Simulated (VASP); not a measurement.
# Quasiparticle energies of BaTiO3 in VASP

Wanted: how far GW moves the Kohn-Sham levels of BaTiO3. The cell has space group R3m. The start is a cell from a database of measured crystal structures.

Method: r2SCAN, no spin polarisation; plane waves and PAW (Ba_sv_GW, Ti_sv_GW, O_GW), in the first sound run; inputs show where later runs differ, in VASP 6.6.1.

### Step 1. The starting structure

The structure is trigonal, space group R3m (No. 160). The conventional cell has a = 5.655 Å, b = 5.655 Å, c = 6.955 Å, α = 90.00°, β = 90.00°, γ = 120.00°. Nearest to Ba lie 12 O at 2.79 to 2.89 Å. Ti has 6 O at 1.87 to 2.14 Å nearest. Nearest to O lie 2 Ti at 1.87 to 2.14 Å and 4 Ba at 2.79 to 2.89 Å. Farther neighbours and most contacts between anions are not listed.

As a file:

```cif
data_structure
_symmetry_space_group_name_H-M 'R3m:H'
_symmetry_Int_Tables_number 160
_cell_length_a 5.6547
_cell_length_b 5.6547
_cell_length_c 6.9552
_cell_angle_alpha 90.000
_cell_angle_beta 90.000
_cell_angle_gamma 120.000
_cell_volume 192.60
loop_
_atom_site_label
_atom_site_type_symbol
_atom_site_symmetry_multiplicity
_atom_site_Wyckoff_symbol
_atom_site_fract_x
_atom_site_fract_y
_atom_site_fract_z
_atom_site_occupancy
Ba1 Ba 3 a 0.00000 0.00000 0.00000 1
Ti1 Ti 3 a 0.33333 0.66667 0.15117 1
O1 O 9 b 0.49703 0.99407 0.01157 1
```

### Step 2. Ground state

The orbitals come from a self-consistent r2SCAN run with a tight EDIFF and a narrow smearing. KPOINTS_OPT adds the bands along a path, which shows whether the mesh holds the band edges.

INCAR

```
SYSTEM = BaTiO3
PREC = Accurate
ENCUT = 440
EDIFF = 1E-08
NELM = 100
ISMEAR = 0
SIGMA = 0.01
LREAL = .FALSE.
ALGO = Normal
METAGGA = R2SCAN
LASPH = .TRUE.
NBANDS = 26
LORBIT = 11
LWAVE = .TRUE.
LCHARG = .FALSE.
KPAR = 8
```

POSCAR

```
BaTiO3
1.0
    2.8273666084      1.6323808724      2.3183934932
   -2.8273666084      1.6323808724      2.3183934932
    0.0000000000     -3.2647617449      2.3183934932
Ba Ti O
1 1 3
Direct
    0.0000000000      0.0000000000      0.0000000000
    0.4845000000      0.4845000000      0.4845000000
    0.5086000000      0.5086000000      0.0175000000
    0.0175000000      0.5086000000      0.5086000000
    0.5086000000      0.0175000000      0.5086000000
```

KPOINTS

```
Automatic mesh
0
Gamma
4 4 4
0 0 0
```

KPOINTS_OPT

```
Line mode
12
Line-mode
Reciprocal
  0.00000000   0.00000000   0.00000000 GAMMA
  0.50000000   0.00000000   0.00000000 L

  0.50000000   0.00000000   0.00000000 L
  0.50000000   0.49717121  -0.49717121 B1

  0.50282879   0.50000000   0.49717121 B
  0.50000000   0.50000000   0.50000000 Z

  0.50000000   0.50000000   0.50000000 Z
  0.00000000   0.00000000   0.00000000 GAMMA

  0.00000000   0.00000000   0.00000000 GAMMA
  0.49858561   0.00000000  -0.49858561 X

  0.50141439   0.49858561   0.00000000 Q
  0.50000000   0.50000000   0.00000000 F

  0.50000000   0.50000000   0.00000000 F
  0.50141439   0.50141439   0.49717121 P1

  0.50141439   0.50141439   0.49717121 P1
  0.50000000   0.50000000   0.50000000 Z

  0.50000000   0.00000000   0.00000000 L
  0.50282879   0.49858561   0.49858561 P
```

The projector-augmented-wave data sets are Ba_sv_GW, Ti_sv_GW and O_GW (PBE family, release 64).

Run with:

```bash
$ mpirun -np 8 vasp_std
```

What it wrote:

```text
[banner, memory and clock lines left out]
running    8 mpi-ranks, on    1 nodes
 distrk:  each k-point on    1 cores,    8 groups
 distr:  one band on    1 cores,    1 groups

 POSCAR found type information on POSCAR BaTiO
 POSCAR found :  3 types and       5 ions
|                                                                             |
|           W    W    AA    RRRRR   N    N  II  N    N   GGGG   !!!           |
|           W    W   A  A   R    R  NN   N  II  NN   N  G    G  !!!           |
|           W    W  A    A  R    R  N N  N  II  N N  N  G       !!!           |
|           W WW W  AAAAAA  RRRRR   N  N N  II  N  N N  G  GGG   !            |
|           WW  WW  A    A  R   R   N   NN  II  N   NN  G    G                |
|           W    W  A    A  R    R  N    N  II  N    N   GGGG   !!!           |
|                                                                             |
|     For optimal performance we recommend to set                             |
|       NCORE = 2 up to number-of-cores-per-socket                            |
|     NCORE specifies how many cores store one orbital (NPAR=cpu/NCORE).      |
|     This setting can greatly improve the performance of VASP for DFT.       |
|     The default, NCORE=1 might be grossly inefficient on modern             |
|     multi-core architectures or massively parallel machines. Do your        |
|     Unfortunately you need to use the default for GW and RPA                |
|     calculations (for HF NCORE is supported but not extensively tested      |
|     yet).                                                                   |
|                                                                             |

|                                                                             |
|               ----> ADVICE to this user running VASP <----                  |
|                                                                             |
|     You enforced a specific xc type in the INCAR file but a different       |
|     [... a line on the potential file left out ...]
|     I HOPE YOU KNOW WHAT YOU ARE DOING!                                     |
|                                                                             |

 LDA part: xc-table for (None), standard interpolation
 POSCAR, INCAR and KPOINTS ok, starting setup
 FFT: planning ... GRIDC
 FFT: planning ... GRID_SOFT
 FFT: planning ... GRID
 WAVECAR not read
 entering main loop
       N       E                     dE             d eps       ncg     rms          rms(c)
DAV:   1     0.690248155648E+03    0.69025E+03   -0.17602E+04   676   0.156E+03
DAV:   2     0.208507511239E+02   -0.66940E+03   -0.65750E+03  1126   0.822E+02
DAV:   3    -0.100455702386E+03   -0.12131E+03   -0.11859E+03  1126   0.321E+02
DAV:   4    -0.107116201287E+03   -0.66605E+01   -0.66051E+01  1192   0.876E+01
DAV:   5    -0.107496386251E+03   -0.38018E+00   -0.37807E+00  1152   0.204E+01    0.192E+01
DAV:   6    -0.772666249080E+02    0.30230E+02   -0.49362E+01  1248   0.878E+01    0.560E+00
DAV:   7    -0.780209558738E+02   -0.75433E+00   -0.47121E+00  1198   0.261E+01    0.388E+00
DAV:   8    -0.781082459854E+02   -0.87290E-01   -0.70327E-01  1248   0.119E+01    0.141E+00
DAV:   9    -0.780877182370E+02    0.20528E-01   -0.48026E-01  1272   0.830E+00    0.928E-01
DAV:  10    -0.780727362311E+02    0.14982E-01   -0.51645E-02  1200   0.343E+00    0.299E-01
DAV:  11    -0.780743858361E+02   -0.16496E-02   -0.25345E-02  1192   0.233E+00    0.298E-01
DAV:  12    -0.780727167563E+02    0.16691E-02   -0.64235E-03  1192   0.125E+00    0.423E-02
DAV:  13    -0.780728778683E+02   -0.16111E-03   -0.12303E-03  1244   0.436E-01    0.766E-02
DAV:  14    -0.780727913958E+02    0.86472E-04   -0.23311E-04  1224   0.225E-01    0.220E-02
DAV:  15    -0.780727877648E+02    0.36310E-05   -0.63796E-05  1248   0.921E-02    0.744E-03
DAV:  16    -0.780727875540E+02    0.21080E-06   -0.73523E-06  1184   0.424E-02    0.357E-03
DAV:  17    -0.780727869022E+02    0.65180E-06   -0.89828E-07  1230   0.156E-02    0.110E-03
DAV:  18    -0.780727868129E+02    0.89339E-07   -0.12088E-07  1040   0.494E-03    0.114E-03
DAV:  19    -0.780727867172E+02    0.95682E-07   -0.76964E-08   926   0.397E-03    0.246E-04
DAV:  20    -0.780727867281E+02   -0.10887E-07   -0.75973E-09   664   0.186E-03    0.184E-04
DAV:  21    -0.780727867389E+02   -0.10805E-07   -0.43137E-09   728   0.146E-03    0.643E-05
DAV:  22    -0.780727867520E+02   -0.13061E-07   -0.35711E-09   664   0.914E-04    0.266E-05
DAV:  23    -0.780727867500E+02    0.19463E-08   -0.18473E-09   652   0.835E-04
   1 F= -.78072787E+02 E0= -.78072787E+02  d E =-.113957E-11
 Start KPOINTS_OPT (optional k-point list driver)
k-point batch [1-13\108]
       N       E                     dE             ncg
DAV:   1     0.540900551463E+04   -0.10096E+04      676
DAV:   2    -0.305831533806E+04   -0.84673E+04     1068
DAV:   3    -0.457457570331E+04   -0.15163E+04     1160
DAV:   4    -0.471114241785E+04   -0.13657E+03     1200
DAV:   5    -0.472149445945E+04   -0.10352E+02     1176
DAV:   6    -0.472241695894E+04   -0.92250E+00     1256
DAV:   7    -0.472248214445E+04   -0.65186E-01     1168
DAV:   8    -0.472248727935E+04   -0.51349E-02     1240
DAV:   9    -0.472248757737E+04   -0.29802E-03     1168
DAV:  10    -0.472248760071E+04   -0.23331E-04     1256
DAV:  11    -0.472248760233E+04   -0.16282E-05      960
DAV:  12    -0.472248760249E+04   -0.15834E-06      832
DAV:  13    -0.472248760250E+04   -0.11020E-07      744
DAV:  14    -0.472248760251E+04   -0.17708E-08      720
[...]
k-point batch [105-108\108]
       N       E                     dE             ncg
DAV:   1     0.110656551525E+05   -0.40200E+04      208
DAV:   3     0.804467501158E+04   -0.45533E+03      350
DAV:   4     0.801679360995E+04   -0.27881E+02      368
DAV:   5     0.801558708383E+04   -0.12065E+01      360
DAV:   6     0.801550109107E+04   -0.85993E-01      376
DAV:   7     0.801549678417E+04   -0.43069E-02      360
DAV:   8     0.801549641624E+04   -0.36793E-03      352
DAV:   9     0.801549639835E+04   -0.17884E-04      352
DAV:  10     0.801549639659E+04   -0.17614E-05      368
DAV:  11     0.801549639648E+04   -0.11256E-06      312
DAV:  12     0.801549639647E+04   -0.11940E-07      248
DAV:  13     0.801549639647E+04   -0.90404E-09      224
 writing wavefunctions
```

The job ended after 1.9 min (8 MPI ranks of AMD EPYC 7R43, shared host; peak memory 1.5 GiB; 15 min of CPU time).

Lines that name or quote the potential files are left out of all logs, and their timing lines are given in words.

OUTCAR, selected parts (step 2):

```text
ion  position               nearest neighbor table
   1  0.000  0.000  0.000-
   2  0.484  0.484  0.484-   4 1.87   5 1.87   3 1.87   5 2.14   4 2.14   3 2.14
   3  0.509  0.509  0.017-   2 1.87   2 2.14
   4  0.017  0.509  0.509-   2 1.87   2 2.14
   5  0.509  0.017  0.509-   2 1.87   2 2.14

  LATTYP: Found a trigonal (rhomboedric) cell.
 ALAT       =     4.0042000000
 COS(alpha) =     0.0028448828

 Subroutine GETGRP returns: Found  6 space group operations
 (whereof  6 operations were pure point group operations)

The static configuration has the point symmetry C_3v.

 Found     13 irreducible k-points:

   k-points           NKPTS =     13   k-points in BZ     NKDIM =     13   number of bands    NBANDS=     26

   dimension x,y,z NGX =    28 NGY =   28 NGZ =   28
   dimension x,y,z NGXF=    56 NGYF=   56 NGZF=   56

   ENCUT  =  440.0 eV  32.34 Ry    5.69 a.u.   6.85  6.85  6.85*2*pi/ulx,y,z

   NELECT =      40.0000    total number of electrons

 k-points in reciprocal lattice and weights: Automatic mesh
   0.00000000  0.00000000  0.00000000       0.016
   0.25000000  0.00000000  0.00000000       0.094
   0.50000000  0.00000000  0.00000000       0.047
   0.25000000  0.25000000  0.00000000       0.094
   0.50000000  0.25000000  0.00000000       0.188
  -0.25000000  0.25000000  0.00000000       0.094
   0.50000000  0.50000000  0.00000000       0.047
   0.25000000  0.25000000  0.25000000       0.031
   0.50000000  0.25000000  0.25000000       0.094
  -0.25000000  0.25000000  0.25000000       0.094
   0.50000000  0.50000000  0.25000000       0.094
  -0.25000000  0.50000000  0.25000000       0.094
   0.50000000  0.50000000  0.50000000       0.016

 average (electrostatic) potential at core
       1 -84.3260       2-103.7207       3 -71.7876       4 -71.7876       5 -71.7876

 E-fermi :   5.0646

 k-point     1 :       0.0000    0.0000    0.0000
  band No.  band energies     occupation
    ...
     16       3.6776      2.00000
     17       3.9069      2.00000
     18       4.5326      2.00000
     19       4.6469      2.00000
     20       4.6469      2.00000
     21       7.8128      0.00000
     22       7.8128      0.00000
     23       7.9494      0.00000
     24       9.8795      0.00000
     25       9.8959      0.00000
    ...

 k-point     2 :       0.2500    0.0000    0.0000
  band No.  band energies     occupation
    ...
     16       3.2828      2.00000
     17       3.6057      2.00000
     18       3.8227      2.00000
     19       4.3869      2.00000
     20       4.4064      2.00000
     21       7.8942      0.00000
     22       8.4838      0.00000
     23       8.5730      0.00000
     24       9.8721      0.00000
     25      10.9998      0.00000
    ...

 k-point     3 :       0.5000    0.0000    0.0000
  band No.  band energies     occupation
    ...
     16       2.9713      2.00000
     17       3.3747      2.00000
     18       3.4327      2.00000
     19       4.0732      2.00000
     20       4.1877      2.00000
     21       7.9575      0.00000
     22       9.1932      0.00000
     23       9.2936      0.00000
     24       9.8441      0.00000
     25      11.6439      0.00000
    ...

  Total       -0.5092405     -0.5092405     -0.5241929      0.0000000      0.0000000      0.0000000
  in kB      -12.7084184    -12.7084184    -13.0815640      0.0000000      0.0000000      0.0000000
  external PRESSURE =     -12.8328002 kB  Pullay stress =       0.0000000 kB

  energy-cutoff  :      440.00
  volume of cell :       64.20
      direct lattice vectors                 reciprocal lattice vectors
     2.827366608  1.632380872  2.318393493     0.176843002  0.102100355  0.143777721
    -2.827366608  1.632380872  2.318393493    -0.176843002  0.102100355  0.143777721
     0.000000000 -3.264761745  2.318393493     0.000000000 -0.204200710  0.143777721

 POSITION                                       TOTAL-FORCE (eV/Angst)
 -----------------------------------------------------------------------------------
      0.00000      0.00000      0.00000         0.000000      0.000000     -0.138687
      0.00000     -0.00000      3.36978         0.000000     -0.000000      0.034387
      0.00000      1.60332      2.39884         0.000000      0.032559      0.034767
     -1.38852     -0.80166      2.39884        -0.028197     -0.016279      0.034767
      1.38852     -0.80166      2.39884         0.028197     -0.016279      0.034767
 -----------------------------------------------------------------------------------
    total drift:                                0.000000     -0.000001      0.000798

  FREE ENERGIE OF THE ION-ELECTRON SYSTEM (eV)
  ---------------------------------------------------
  free  energy   TOTEN  =       -78.0727867500 eV

  energy  without entropy=      -78.0727867500  energy(sigma->0) =      -78.07278675

 total charge
# of ion       s       p       d       f       tot
--------------------------------------------------
    1        1.957   4.614   0.111   0.024   6.707
    2        2.217   6.118   1.413   0.041   9.788
    3        1.553   3.465   0.000   0.000   5.018
    4        1.553   3.465   0.000   0.000   5.018
    5        1.553   3.465   0.000   0.000   5.018
--------------------------------------------------
tot          8.832  21.128   1.524   0.065  31.549

[... 3 further parts left out ...]
```

The PAW data sets were made with PBE, which is usual practice but a small mismatch for other functionals.

This step gave:

```yaml
free_energy_toten: -78.0728 eV
fermi_energy: 5.065 eV
pressure: -1.283 GPa
least_gap_on_mesh_and_path: 2.791 eV
least_direct_gap_on_mesh_and_path: 3.137 eV
```

The highest empty bands on the path are converged less tightly, to about 0.1 eV. The electronic bands at the labelled points (eV, zero at the valence-band top; v1 is the highest filled band, c1 the lowest empty one):

```csv
point,v4,v3,v2,v1,c1,c2,c3,c4
Γ,-1.12,-0.49,-0.38,-0.38,2.79,2.79,2.93,4.86
0.45 of the way,-1.38,-1.12,-0.59,-0.58,2.86,3.37,3.45,4.85
L,-1.65,-1.59,-0.95,-0.83,2.94,4.17,4.27,4.82
0.45 of the way,-2.01,-0.87,-0.64,-0.60,3.77,4.31,4.44,6.40
B1,-2.30,-0.01,-0.01,0.00,4.73,4.89,4.89,7.35
jump to B,-2.30,-0.01,-0.01,0.00,4.73,4.89,4.89,7.35
0.45 of the way,-2.30,-0.01,-0.01,0.00,4.73,4.89,4.89,7.35
Z,-2.30,-0.01,-0.01,0.00,4.73,4.89,4.89,7.35
0.45 of the way,-2.35,-0.70,-0.70,-0.51,4.04,4.07,4.07,6.89
Γ,-1.12,-0.49,-0.38,-0.38,2.79,2.79,2.93,4.86
0.55 of the way,-1.62,-1.05,-0.95,-0.43,3.49,3.70,3.94,5.38
X,-1.65,-0.87,-0.83,-0.05,4.25,4.26,4.62,5.48
jump to Q,-1.65,-0.87,-0.83,-0.05,4.25,4.26,4.62,5.48
0.54 of the way,-1.65,-0.87,-0.83,-0.05,4.25,4.26,4.62,5.48
F,-1.65,-0.87,-0.83,-0.05,4.25,4.26,4.62,5.48
0.45 of the way,-2.35,-0.57,-0.56,-0.03,4.40,4.50,4.72,6.66
P1,-2.30,-0.01,-0.01,0.00,4.73,4.89,4.89,7.35
0.46 of the way,-2.30,-0.01,-0.01,0.00,4.73,4.89,4.89,7.35
Z,-2.30,-0.01,-0.01,0.00,4.73,4.89,4.89,7.35
jump to L,-1.65,-1.59,-0.95,-0.83,2.94,4.17,4.27,4.82
0.55 of the way,-2.23,-0.82,-0.49,-0.41,4.14,4.44,4.49,6.81
P,-2.30,-0.01,-0.01,0.00,4.73,4.89,4.89,7.35
```

Of the projections kept (Ba, Ti, O), the largest for each band there, as a share of the weight inside these atoms' spheres; weight between the spheres isn't counted:

```csv
point,v4,v3,v2,v1,c1,c2,c3,c4
Γ,O 0.98,O 0.83,O 0.87,O 0.87,Ti 0.91,Ti 0.91,Ti 0.85,Ti 0.91
L,O 0.85,O 0.86,O 0.87,O 0.90,Ti 0.91,Ti 0.82,Ti 0.82,Ti 0.92
B1,O 0.63,O 0.99,O 0.99,O 0.99,Ti 0.83,Ti 0.83,Ti 0.83,Ba 0.45
B,O 0.63,O 0.99,O 0.99,O 0.99,Ti 0.83,Ti 0.83,Ti 0.83,Ba 0.46
Z,O 0.63,O 0.99,O 0.99,O 0.99,Ti 0.83,Ti 0.83,Ti 0.83,Ba 0.46
Γ,O 0.98,O 0.83,O 0.87,O 0.87,Ti 0.91,Ti 0.91,Ti 0.85,Ti 0.91
```

The cell has a gap of 2.79 eV on mesh and path. Spin-orbit coupling is left out, which can shift or reorder these edges. Forces of up to 0.14 eV/Å remain in these settings.

[end of part 1 of 4]

[Lines on the potential files, build, host, timing and source positions are cut from VASP's logs without a mark.]

[Logs are printed without paths, hosts, clocks, repeated set-up lines and the standing remarks that a program may print on its own settings, such as how far it seeks lower states.]

[Hosts, paths, dates, database ids (printed as entryN), source tags and the programs' standing remarks are cut or masked in the printed files.]

[Pressures printed for these runs are not shown converged in the cutoff: they can be off by several GPa and have the wrong sign.]

[In band tables of VASP the shares of atoms and orbitals are scaled to a sum of 1 inside the atoms' spheres.]
